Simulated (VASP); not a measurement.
These are PBEsol GGA, VASP's PBE PAW potentials (set 64) (plane waves; VASP) values and carry that method's errors.

VASP input:

File KPOINTS:
```
Automatic mesh
0
Gamma
5 6 5
0 0 0
```

### POSCAR
```
MgH2
1
    4.8711942050     0.0000000000     0.0000000000
    0.0000000000     4.5961219344     0.0000000000
    0.0000000000     0.0000000000     4.7054373695
Mg H
4 8
Direct
  0.9680213363   0.7333078598   0.7676991832
  0.0319786637   0.2666921402   0.2676991832
  0.5319786637   0.7333078598   0.2676991832
  0.4680213363   0.2666921402   0.7676991832
  0.2486612641   0.5543353291   0.0339931219
  0.7513387359   0.4456646709   0.5339931219
  0.2513387359   0.5543353291   0.5339931219
  0.7486612641   0.4456646709   0.0339931219
  0.3890901737   0.1026261515   0.3367076951
  0.6109098263   0.8973738485   0.8367076951
  0.1109098263   0.1026261515   0.8367076951
  0.8890901737   0.8973738485   0.3367076951
```

**INCAR**
```
# general
SYSTEM  =MgH2
PREC    =Accurate
ENCUT   =400   # plane-wave cut-off (eV)
LREAL   =.False.
LASPH   =.True.   # aspherical one-centre terms

# electronic loop
EDIFF   =1E-7   # SCF stop (eV)
NELM    =100
ALGO    =Normal

# smearing
ISMEAR  =0
SIGMA   =0.01   # width (eV)

# functional
GGA     =PS

# ions
ISIF    =2   # forces and stress, cell fixed

# output
LWAVE   =.False.
LCHARG  =.False.

# other
LCALCPOL=.True.
DIPOL   =0.123 0.137 0.151
```

POTCAR, in this order: Mg H (PBE.64 set). Program: vasp_std.

What VASP printed:

### OUTCAR
```
 ion  position               nearest neighbor table
   1  0.968  0.733  0.768-  11 1.86  10 1.92   7 1.95   6 2.02   5 2.03   8 2.11  12 2.20   3 3.17
                             3 3.17   2 3.20   2 3.20   4 3.25   4 3.25   2 3.41   2 3.41   4 3.46
   2  0.032  0.267  0.268-  12 1.86   9 1.92   8 1.95   5 2.02   6 2.03   7 2.11  11 2.20   4 3.17
                             4 3.17   1 3.20   1 3.20   3 3.25   3 3.25   1 3.41   1 3.41   3 3.46
   3  0.532  0.733  0.268-   9 1.86  12 1.92   5 1.95   8 2.02   7 2.03   6 2.11  10 2.20   1 3.17
                             1 3.17   4 3.20   4 3.20   2 3.25   2 3.25   4 3.41   4 3.41   2 3.46
   4  0.468  0.267  0.768-  10 1.86  11 1.92   6 1.95   7 2.02   8 2.03   5 2.11   9 2.20   2 3.17
                             2 3.17   3 3.20   3 3.20   1 3.25   1 3.25   3 3.41   3 3.41   1 3.46
   5  0.249  0.554  0.034-   3 1.95   2 2.02   1 2.03   4 2.11
   6  0.751  0.446  0.534-   4 1.95   1 2.02   2 2.03   3 2.11
   7  0.251  0.554  0.534-   1 1.95   4 2.02   3 2.03   2 2.11
   8  0.749  0.446  0.034-   2 1.95   3 2.02   4 2.03   1 2.11
   9  0.389  0.103  0.337-   3 1.86   2 1.92   4 2.20
  10  0.611  0.897  0.837-   4 1.86   1 1.92   3 2.20
  11  0.111  0.103  0.837-   1 1.86   4 1.92   2 2.20
  12  0.889  0.897  0.337-   2 1.86   3 1.92   1 2.20
  LATTYP: Found a simple orthorhombic cell.
 ALAT       =     4.5961219344
 B/A-ratio  =     1.0237842765
 C/A-ratio  =     1.0598487757
 Subroutine PRICEL returns:
 Original cell was already a primitive cell.
 Subroutine GETGRP returns: Found  4 space group operations
The static configuration has the point symmetry C_1 .
 The point group associated with its full space group is C_2v.
The dynamic configuration has the point symmetry C_1 .
 Subroutine INISYM returns: Found  4 space group operations
 Subroutine IBZKPT returns following result:
 Found     36 irreducible k-points:

 Following reciprocal coordinates:
            Coordinates               Weight
  0.000000  0.000000  0.000000      1.000000
  0.200000  0.000000  0.000000      2.000000
  0.400000  0.000000  0.000000      2.000000
  0.000000  0.166667  0.000000      2.000000
  0.200000  0.166667  0.000000      4.000000
  0.400000  0.166667  0.000000      4.000000
  0.000000  0.333333  0.000000      2.000000
  0.200000  0.333333  0.000000      4.000000
  0.400000  0.333333  0.000000      4.000000
  0.000000  0.500000  0.000000      1.000000
  0.200000  0.500000  0.000000      2.000000
  0.400000  0.500000  0.000000      2.000000
  0.000000  0.000000  0.200000      2.000000
  0.200000  0.000000  0.200000      4.000000
  0.400000  0.000000  0.200000      4.000000
  0.000000  0.166667  0.200000      4.000000
  0.200000  0.166667  0.200000      8.000000
  0.400000  0.166667  0.200000      8.000000
  0.000000  0.333333  0.200000      4.000000
  0.200000  0.333333  0.200000      8.000000
  0.400000  0.333333  0.200000      8.000000
  0.000000  0.500000  0.200000      2.000000
  0.200000  0.500000  0.200000      4.000000
  0.400000  0.500000  0.200000      4.000000
  0.000000  0.000000  0.400000      2.000000
  0.200000  0.000000  0.400000      4.000000
  0.400000  0.000000  0.400000      4.000000
  0.000000  0.166667  0.400000      4.000000
  0.200000  0.166667  0.400000      8.000000
  0.400000  0.166667  0.400000      8.000000
  0.000000  0.333333  0.400000      4.000000
  0.200000  0.333333  0.400000      8.000000
  0.400000  0.333333  0.400000      8.000000
  0.000000  0.500000  0.400000      2.000000
  0.200000  0.500000  0.400000      4.000000
  0.400000  0.500000  0.400000      4.000000
 Subroutine IBZKPT_HF returns following result:
   k-points           NKPTS =     36   k-points in BZ     NKDIM =     36   number of bands    NBANDS=     15
   number of dos      NEDOS =    301   number of ions     NIONS =     12
   total plane-waves  NPLWV =  30720
   dimension x,y,z NGX =    32 NGY =   30 NGZ =   32
   dimension x,y,z NGXF=    64 NGYF=   60 NGZF=   64
...
```

**OSZICAR**
```
       N       E                     dE             d eps       ncg     rms          rms(c)
DAV:   1     0.154270096361E+01    0.15427E+01   -0.47851E+03  1080   0.683E+02
DAV:   2    -0.353399396229E+02   -0.36883E+02   -0.34022E+02  1466   0.104E+02
DAV:   3    -0.373539067214E+02   -0.20140E+01   -0.20091E+01  1500   0.256E+01
DAV:   4    -0.373634684799E+02   -0.95618E-02   -0.95614E-02  1178   0.200E+00
DAV:   5    -0.373635613329E+02   -0.92853E-04   -0.92853E-04  1514   0.209E-01    0.835E+00
DAV:   6    -0.357580951794E+02    0.16055E+01   -0.90233E-01  1262   0.482E+00    0.432E+00
DAV:   7    -0.351623645228E+02    0.59573E+00   -0.12325E+00  1332   0.583E+00    0.637E-01
DAV:   8    -0.351663400850E+02   -0.39756E-02   -0.18039E-02  1248   0.846E-01    0.111E-01
DAV:   9    -0.351659736870E+02    0.36640E-03   -0.91103E-04  1430   0.170E-01    0.195E-02
DAV:  10    -0.351659775077E+02   -0.38207E-05   -0.19045E-05  1269   0.271E-02    0.835E-03
DAV:  11    -0.351659786871E+02   -0.11795E-05   -0.13516E-06  1353   0.718E-03    0.108E-03
DAV:  12    -0.351659786630E+02    0.24162E-07   -0.62938E-08   869   0.149E-03
   1 F= -.35165979E+02 E0= -.35165979E+02  d E =-.579449E-21
```

File OUTCAR:
```
------------------------ aborting loop because EDIFF is reached ----------------------------------------
  FORCE on cell =-STRESS in cart. coord.  units (eV):
  Direction    XX          YY          ZZ          XY          YZ          ZX
  --------------------------------------------------------------------------------------
  Total        0.2805635      0.0041648     -0.6349255      0.0000000      0.0000000      0.0000000
  in kB        4.2669227      0.0633402     -9.6562024      0.0000000      0.0000000      0.0000000
  external PRESSURE =      -1.7753131 kB  Pullay stress =       0.0000000 kB
  volume of cell :      105.35
      direct lattice vectors                 reciprocal lattice vectors
     4.871194205  0.000000000  0.000000000     0.205288469  0.000000000  0.000000000
     0.000000000  4.596121934  0.000000000     0.000000000  0.217574732  0.000000000
     0.000000000  0.000000000  4.705437370     0.000000000  0.000000000  0.212520096
 POSITION                                       TOTAL-FORCE (eV/Angst)
 -----------------------------------------------------------------------------------
      4.71542      3.37037      3.61236         0.014407     -0.119083     -0.085761
      0.15577      1.22575      1.25964        -0.014407      0.119083     -0.085761
      2.59137      3.37037      1.25964        -0.014407     -0.119083     -0.085761
      2.27982      1.22575      3.61236         0.014407      0.119083     -0.085761
      1.21128      2.54779      0.15995         0.007432     -0.015044      0.001846
      3.65992      2.04833      2.51267        -0.007432      0.015044      0.001846
      1.22432      2.54779      2.51267        -0.007432     -0.015044      0.001846
      3.64687      2.04833      0.15995         0.007432      0.015044      0.001846
      1.89533      0.47168      1.58436         0.034964      0.131063      0.083915
      2.97586      4.12444      3.93708        -0.034964     -0.131063      0.083915
      0.54026      0.47168      3.93708        -0.034964      0.131063      0.083915
      4.33093      4.12444      1.58436         0.034964     -0.131063      0.083915
 -----------------------------------------------------------------------------------
    total drift:                               -0.000000      0.000000     -0.000172
  FREE ENERGIE OF THE ION-ELECTRON SYSTEM (eV)
  ---------------------------------------------------
  free  energy   TOTEN  =       -35.1659786630 eV

  energy  without entropy=      -35.1659786630  energy(sigma->0) =      -35.16597866

            Ionic dipole moment: p[ion]=(     5.02707    -0.88246    -3.72484 ) |e| Angst

 Total electronic dipole moment: p[elc]=(    -0.00000     0.00000    -4.65502 ) |e| Angst
```
(Selected blocks of OUTCAR.)

The structure comes from a computed database's MgH2 entry (Pca2_1); how it stands against other phases isn't given here. It was relaxed first, and its atoms were then moved part of the way (fraction 0.3) towards a centrosymmetric arrangement, as one point on a polarization path. The forces and dipoles are those of this displaced structure, not of the relaxed crystal.
